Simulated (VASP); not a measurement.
Method: PBE GGA, VASP's PBE PAW potentials (set 64) (plane waves; VASP 6.6.1).

VASP ran on this input.

**KPOINTS**
```
Regular mesh
0
gamma
 1 1 1
0 0 0
```

INCAR:
```
SYSTEM = TlCl
PREC = Normal; ENCUT = 300; LREAL = Auto
ISYM = 0
EDIFF = 1E-5; NELM = 100; NELMIN = 4
ALGO = Fast
ISMEAR = -1; SIGMA = 0.0431
GGA = PE
RANDOM_SEED = 228837 0 0
IBRION = 0; NSW = 50; ISIF = 2
POTIM = 1.5; TEBEG = 500; TEEND = 500
MDALGO = 2; SMASS = 0
LWAVE = .FALSE.; LCHARG = .FALSE.
```

File POSCAR:
```
TlCl
1
    7.6800000000     0.0000000000     0.0000000000
    0.0000000000     7.6800000000     0.0000000000
    0.0000000000     0.0000000000     7.6800000000
Tl Cl
8 8
Direct
  0.0000000000   0.0000000000   0.0000000000
  0.0000000000   0.0000000000   0.5000000000
  0.0000000000   0.5000000000   0.0000000000
  0.0000000000   0.5000000000   0.5000000000
  0.5000000000   0.0000000000   0.0000000000
  0.5000000000   0.0000000000   0.5000000000
  0.5000000000   0.5000000000   0.0000000000
  0.5000000000   0.5000000000   0.5000000000
  0.2500000000   0.2500000000   0.2500000000
  0.2500000000   0.2500000000   0.7500000000
  0.2500000000   0.7500000000   0.2500000000
  0.2500000000   0.7500000000   0.7500000000
  0.7500000000   0.2500000000   0.2500000000
  0.7500000000   0.2500000000   0.7500000000
  0.7500000000   0.7500000000   0.2500000000
  0.7500000000   0.7500000000   0.7500000000
```

POTCAR, in this order: Tl_d Cl (PBE.64 set). Program: vasp_gam.

Output

File OSZICAR:
```
...
       N       E                     dE             d eps       ncg     rms          rms(c)
DAV:   1    -0.451244778618E+02   -0.15810E-02   -0.25512E-03   256   0.774E-01    0.197E-02
RMM:   2    -0.451245640620E+02   -0.86200E-04   -0.87260E-04   184   0.511E-02    0.410E-03
RMM:   3    -0.451245802776E+02   -0.16216E-04   -0.16907E-04   140   0.207E-02    0.500E-03
RMM:   4    -0.451245817958E+02   -0.15182E-05   -0.16803E-05   109   0.832E-03
     36 T=   492. E= -.44078346E+02 F= -.45124582E+02 E0= -.45124582E+02  EK= 0.95426E+00 SP= 0.92E-01 SK= 0.27E-03
       N       E                     dE             d eps       ncg     rms          rms(c)
DAV:   1    -0.451259217590E+02   -0.13415E-02   -0.46120E-03   248   0.776E-01    0.240E-02
RMM:   2    -0.451260155282E+02   -0.93769E-04   -0.95199E-04   177   0.609E-02    0.908E-03
RMM:   3    -0.451260249824E+02   -0.94542E-05   -0.10625E-04   142   0.234E-02    0.109E-02
RMM:   4    -0.451260280026E+02   -0.30202E-05   -0.31060E-05   117   0.105E-02
     37 T=   491. E= -.44078327E+02 F= -.45126028E+02 E0= -.45126028E+02  EK= 0.95239E+00 SP= 0.95E-01 SK= 0.21E-03
       N       E                     dE             d eps       ncg     rms          rms(c)
DAV:   1    -0.451271080645E+02   -0.10831E-02   -0.51951E-03   280   0.780E-01    0.211E-02
RMM:   2    -0.451272207752E+02   -0.11271E-03   -0.11399E-03   182   0.629E-02    0.793E-03
RMM:   3    -0.451272406843E+02   -0.19909E-04   -0.20440E-04   152   0.252E-02    0.927E-03
RMM:   4    -0.451272428418E+02   -0.21575E-05   -0.23544E-05   110   0.100E-02
     38 T=   490. E= -.44078347E+02 F= -.45127243E+02 E0= -.45127243E+02  EK= 0.95067E+00 SP= 0.98E-01 SK= 0.16E-03
       N       E                     dE             d eps       ncg     rms          rms(c)
DAV:   1    -0.451279788803E+02   -0.73820E-03   -0.20111E-03   264   0.786E-01    0.175E-02
RMM:   2    -0.451280359176E+02   -0.57037E-04   -0.57668E-04   177   0.511E-02    0.826E-03
RMM:   3    -0.451280458448E+02   -0.99272E-05   -0.10136E-04   148   0.204E-02    0.881E-03
RMM:   4    -0.451280471689E+02   -0.13241E-05   -0.14680E-05   104   0.831E-03
     39 T=   489. E= -.44078307E+02 F= -.45128047E+02 E0= -.45128047E+02  EK= 0.94905E+00 SP= 0.10E+00 SK= 0.11E-03
       N       E                     dE             d eps       ncg     rms          rms(c)
DAV:   1    -0.451283083629E+02   -0.26252E-03   -0.14158E-03   264   0.781E-01    0.285E-02
RMM:   2    -0.451284651692E+02   -0.15681E-03   -0.15874E-03   185   0.573E-02    0.858E-03
RMM:   3    -0.451284895550E+02   -0.24386E-04   -0.24748E-04   153   0.247E-02    0.405E-03
RMM:   4    -0.451284913680E+02   -0.18130E-05   -0.20384E-05   109   0.102E-02
     40 T=   489. E= -.44078304E+02 F= -.45128491E+02 E0= -.45128491E+02  EK= 0.94753E+00 SP= 0.10E+00 SK= 0.64E-04
       N       E                     dE             d eps       ncg     rms          rms(c)
DAV:   1    -0.451284858525E+02    0.37025E-05   -0.55480E-03   264   0.781E-01    0.234E-02
RMM:   2    -0.451285901125E+02   -0.10426E-03   -0.10493E-03   179   0.617E-02    0.660E-03
RMM:   3    -0.451286031258E+02   -0.13013E-04   -0.13963E-04   151   0.242E-02    0.984E-03
RMM:   4    -0.451286054199E+02   -0.22941E-05   -0.24535E-05   109   0.103E-02
     41 T=   488. E= -.44078305E+02 F= -.45128605E+02 E0= -.45128605E+02  EK= 0.94621E+00 SP= 0.10E+00 SK= 0.30E-04
       N       E                     dE             d eps       ncg     rms          rms(c)
DAV:   1    -0.451282715303E+02    0.33160E-03   -0.28283E-03   248   0.785E-01    0.152E-02
RMM:   2    -0.451283751301E+02   -0.10360E-03   -0.10488E-03   187   0.591E-02    0.131E-02
RMM:   3    -0.451283868180E+02   -0.11688E-04   -0.12840E-04   151   0.238E-02    0.124E-02
RMM:   4    -0.451283893590E+02   -0.25410E-05   -0.27370E-05   117   0.105E-02
     42 T=   487. E= -.44078287E+02 F= -.45128389E+02 E0= -.45128389E+02  EK= 0.94513E+00 SP= 0.10E+00 SK= 0.76E-05
       N       E                     dE             d eps       ncg     rms          rms(c)
DAV:   1    -0.451278546289E+02    0.53219E-03   -0.19955E-03   272   0.787E-01    0.285E-02
RMM:   2    -0.451279071584E+02   -0.52530E-04   -0.53414E-04   180   0.481E-02    0.935E-03
RMM:   3    -0.451279158876E+02   -0.87292E-05   -0.91102E-05   145   0.196E-02    0.347E-03
RMM:   4    -0.451279173389E+02   -0.14513E-05   -0.15216E-05   103   0.818E-03
     43 T=   487. E= -.44078279E+02 F= -.45127917E+02 E0= -.45127917E+02  EK= 0.94438E+00 SP= 0.11E+00 SK= 0.64E-09
       N       E                     dE             d eps       ncg     rms          rms(c)
DAV:   1    -0.451271063200E+02    0.80957E-03   -0.82939E-04   264   0.784E-01    0.814E-03
RMM:   2    -0.451271424856E+02   -0.36166E-04   -0.36783E-04   173   0.428E-02    0.503E-03
RMM:   3    -0.451271491148E+02   -0.66292E-05   -0.68438E-05   146   0.175E-02    0.530E-03
RMM:   4    -0.451271501185E+02   -0.10036E-05   -0.11878E-05    97   0.744E-03
     44 T=   487. E= -.44078236E+02 F= -.45127150E+02 E0= -.45127150E+02  EK= 0.94396E+00 SP= 0.10E+00 SK= 0.83E-05
       N       E                     dE             d eps       ncg     rms          rms(c)
DAV:   1    -0.451260527087E+02    0.10964E-02   -0.12046E-03   256   0.786E-01    0.115E-02
RMM:   2    -0.451260859968E+02   -0.33288E-04   -0.33704E-04   174   0.433E-02    0.413E-03
RMM:   3    -0.451260917911E+02   -0.57943E-05   -0.59675E-05   141   0.174E-02    0.485E-03
RMM:   4    -0.451260925124E+02   -0.72127E-06   -0.85918E-06   100   0.722E-03
     45 T=   487. E= -.44078247E+02 F= -.45126093E+02 E0= -.45126093E+02  EK= 0.94381E+00 SP= 0.10E+00 SK= 0.33E-04
       N       E                     dE             d eps       ncg     rms          rms(c)
DAV:   1    -0.451245919411E+02    0.14999E-02   -0.62337E-04   232   0.790E-01    0.860E-03
RMM:   2    -0.451246252559E+02   -0.33315E-04   -0.34024E-04   175   0.361E-02    0.324E-03
RMM:   3    -0.451246325115E+02   -0.72555E-05   -0.73699E-05   141   0.155E-02    0.349E-03
RMM:   4    -0.451246331531E+02   -0.64166E-06   -0.76931E-06    92   0.614E-03
     46 T=   487. E= -.44078243E+02 F= -.45124633E+02 E0= -.45124633E+02  EK= 0.94389E+00 SP= 0.10E+00 SK= 0.75E-04
       N       E                     dE             d eps       ncg     rms          rms(c)
DAV:   1    -0.451226927499E+02    0.19398E-02   -0.10859E-03   256   0.792E-01    0.131E-02
RMM:   2    -0.451227380567E+02   -0.45307E-04   -0.46361E-04   177   0.439E-02    0.286E-03
RMM:   3    -0.451227458542E+02   -0.77975E-05   -0.79162E-05   148   0.182E-02    0.421E-03
RMM:   4    -0.451227468394E+02   -0.98520E-06   -0.10933E-05   103   0.737E-03
     47 T=   487. E= -.44078198E+02 F= -.45122747E+02 E0= -.45122747E+02  EK= 0.94420E+00 SP= 0.10E+00 SK= 0.13E-03
       N       E                     dE             d eps       ncg     rms          rms(c)
DAV:   1    -0.451203769408E+02    0.23689E-02   -0.13282E-03   240   0.793E-01    0.905E-03
RMM:   2    -0.451204414883E+02   -0.64547E-04   -0.66081E-04   184   0.495E-02    0.575E-03
RMM:   3    -0.451204542592E+02   -0.12771E-04   -0.12916E-04   154   0.211E-02    0.645E-03
RMM:   4    -0.451204556383E+02   -0.13791E-05   -0.14834E-05   110   0.845E-03
     48 T=   487. E= -.44078185E+02 F= -.45120456E+02 E0= -.45120456E+02  EK= 0.94467E+00 SP= 0.97E-01 SK= 0.21E-03
       N       E                     dE             d eps       ncg     rms          rms(c)
DAV:   1    -0.451175778292E+02    0.28764E-02   -0.29986E-03   280   0.797E-01    0.150E-02
RMM:   2    -0.451176483026E+02   -0.70473E-04   -0.71743E-04   179   0.578E-02    0.582E-03
RMM:   3    -0.451176584099E+02   -0.10107E-04   -0.10690E-04   148   0.227E-02    0.679E-03
RMM:   4    -0.451176604824E+02   -0.20724E-05   -0.21952E-05   118   0.969E-03
     49 T=   488. E= -.44078181E+02 F= -.45117660E+02 E0= -.45117660E+02  EK= 0.94523E+00 SP= 0.94E-01 SK= 0.29E-03
       N       E                     dE             d eps       ncg     rms          rms(c)
DAV:   1    -0.451143222477E+02    0.33362E-02   -0.18298E-03   256   0.799E-01    0.165E-02
RMM:   2    -0.451143786990E+02   -0.56451E-04   -0.57234E-04   177   0.528E-02    0.477E-03
RMM:   3    -0.451143899278E+02   -0.11229E-04   -0.11407E-04   151   0.214E-02    0.572E-03
RMM:   4    -0.451143911441E+02   -0.12164E-05   -0.13476E-05   108   0.849E-03
     50 T=   488. E= -.44078185E+02 F= -.45114391E+02 E0= -.45114391E+02  EK= 0.94589E+00 SP= 0.90E-01 SK= 0.39E-03
```

### OUTCAR
```
------------------------ aborting loop because EDIFF is reached ----------------------------------------
  FORCE on cell =-STRESS in cart. coord.  units (eV):
  Direction    XX          YY          ZZ          XY          YZ          ZX
  --------------------------------------------------------------------------------------
  Total       13.6425981     12.7620940     11.9328656     -0.9320465     -0.1647070     -1.4017635
  in kB       48.2529653     45.1386808     42.2057547     -3.2965868     -0.5825579     -4.9579446
  external PRESSURE =      45.1991336 kB  Pullay stress =       0.0000000 kB
  kinetic pressure (ideal gas correction) =      2.23 kB
  total pressure  =     47.43 kB
  Total+kin.    50.763      47.870      43.654      -3.830      -0.873      -5.482
  volume of cell :      452.98
      direct lattice vectors                 reciprocal lattice vectors
     7.680000000  0.000000000  0.000000000     0.130208333  0.000000000  0.000000000
     0.000000000  7.680000000  0.000000000     0.000000000  0.130208333  0.000000000
     0.000000000  0.000000000  7.680000000     0.000000000  0.000000000  0.130208333
 POSITION                                       TOTAL-FORCE (eV/Angst)
 -----------------------------------------------------------------------------------
      7.62235      7.66814      0.02293         0.214104     -0.149765      0.116774
      0.00956      0.18519      3.76747        -0.063838     -0.478394     -0.139239
      7.67729      3.95012      0.01122        -0.232205      0.077378      0.050100
      7.50790      3.90624      3.87654         0.266658      0.613800     -0.166213
      3.75348      7.57005      0.10568        -0.175462      0.057383      0.099678
      3.78534      7.64732      3.82960         0.066159     -0.190877     -0.162337
      3.76472      3.89245      7.66735         0.250901     -0.033971     -0.219792
      4.03565      3.63174      3.86245        -0.519954      0.202186      0.017979
      2.18697      2.06112      1.53870        -0.082001      0.041879      0.209272
      2.03518      1.59159      5.42837        -0.213388      0.133735      0.048967
      2.23069      5.44145      2.11787        -0.079284      0.007600      0.094748
      2.00813      5.68333      6.06487         0.119334     -0.015352     -0.148230
      6.20902      1.90367      1.75069        -0.026469      0.197117      0.093713
      6.04377      1.99511      5.34362         0.173501     -0.429547      0.502193
      5.58510      5.63936      1.89414         0.301740     -0.207470      0.019349
      5.82602      6.10895      5.98654         0.050665      0.182128     -0.414475
 -----------------------------------------------------------------------------------
    total drift:                                0.050463      0.007833      0.002487
  FREE ENERGIE OF THE ION-ELECTRON SYSTEM (eV)
  ---------------------------------------------------
  free  energy   TOTEN  =       -45.1143911441 eV

  energy  without entropy=      -45.1143911438  energy(sigma->0) =      -45.11439114
  ENERGY OF THE ELECTRON-ION-THERMOSTAT SYSTEM (eV)
  ---------------------------------------------------
% ion-electron   TOTEN  =       -45.114391  see above
  kinetic energy EKIN   =         0.945887
  kin. lattice  EKIN_LAT=         0.000000  (temperature  487.84 K)
  nose potential ES     =         0.089928
  nose kinetic   EPS    =         0.000391
  ---------------------------------------------------
  total energy   ETOTAL =       -44.078185 eV
```
(Selected blocks of OUTCAR.)

**CONTCAR**
```
TlCl
   1.00000000000000
     7.6799999999999997    0.0000000000000000    0.0000000000000000
     0.0000000000000000    7.6799999999999997    0.0000000000000000
     0.0000000000000000    0.0000000000000000    7.6799999999999997
  Tl              Cl
     8     8
Direct
    -0.0075063834920545   -0.0015447287545510    0.0029861072754361
     0.0012444107278334    0.0241136712676139    0.4905554688827005
    -0.0003525284184736    0.5143383015048139    0.0014613052143921
    -0.0224082606608936    0.5086250900006500    0.5047577162640758
     0.4887338893989284   -0.0143167692479127    0.0137598801362357
     0.4928830715293229   -0.0042555681331817    0.4986461245895402
     0.4901984298725189    0.5068295878558556   -0.0016466729531115
     0.5254755982017165    0.4728827498868202    0.5029235971350858
     0.2847620529458523    0.2683752443052286    0.2003509817114510
     0.2649977515486172    0.2072383862382333    0.7068195118847866
     0.2904540609083820    0.7085220339725917    0.2757647137737066
     0.2614747603168184    0.7400171743527696    0.7896971574822890
     0.8084658809458849    0.2478738033031367    0.2279544684960080
     0.7869492328105020    0.2597799928016468    0.6957839296603630
     0.7272271467072258    0.7342918075971385    0.2466327159450296
     0.7585969262236907    0.7954367815116610    0.7794970723358109
```

At this cut-off the stress carries a Pulay error, which pulls relaxed volumes low.

The cell is a supercell, built from TlCl (CsCl type). Its lattice is the typed one, not relaxed at this level.
